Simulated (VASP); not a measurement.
A convergence study with VASP on Ni₃Al (space group no. 221 when undisturbed): a few settings are varied, all else stays as given below, so the limit is that of these other settings. One atom is moved off its site, so that forces are finite.

```
CELL_PARAMETERS angstrom
      3.58785     0.00000     0.00000
      0.00000     3.58785     0.00000
      0.00000     0.00000     3.58785
ATOMIC_POSITIONS crystal
  Al 0.00000 0.00000 0.01394
  Ni 0.00000 0.50000 0.50000
  Ni 0.50000 0.00000 0.50000
  Ni 0.50000 0.50000 0.00000
```
Starting moments (μB, in the order of the record's atoms Al Ni Ni Ni): 0.0 0.5 0.5 0.5.

Level of theory: PBE GGA, VASP's PBE PAW potentials (set 64) (plane waves; VASP). The last row used: 300 eV cut-off, 9×9×9 Γ-centred mesh, Gaussian smearing of 0.10 eV, potentials Al Ni.

```csv
setting,E (eV/atom),pressure (GPa),largest force (eV/Å),moment (μB),irreducible k-points
EDIFF = 1E-01,-5.4807,-33.44,0.355,0.515,75
EDIFF = 1E-02,-5.4762,0.07,0.356,0.740,75
EDIFF = 1E-03,-5.4764,-6.30,0.357,0.724,75
EDIFF = 1E-04,-5.4764,-3.29,0.356,0.718,75
EDIFF = 1E-05,-5.4764,-2.42,0.356,0.719,75
EDIFF = 1E-06,-5.4764,-2.89,0.356,0.719,75
EDIFF = 1E-07,-5.4764,-3.09,0.356,0.720,75
EDIFF = 1E-08,-5.4764,-3.10,0.356,0.720,75
EDIFF = 1E-10,-5.4764,-3.10,0.356,0.720,75
```

The energy holds to the digits shown from EDIFF = 1E-03 on, while the pressure still scatters and settles only at 1E-07.

Left out are rungs that failed or repeat a setting and relaxations that didn't move; long series are thinned to 24 rows.

The structure is a typed Ni3Al crystal (space group no. 221). The cell was not relaxed at this level, it is distorted from the ideal structure. The spin order is the one that the start imposed; others were not tried in this run.
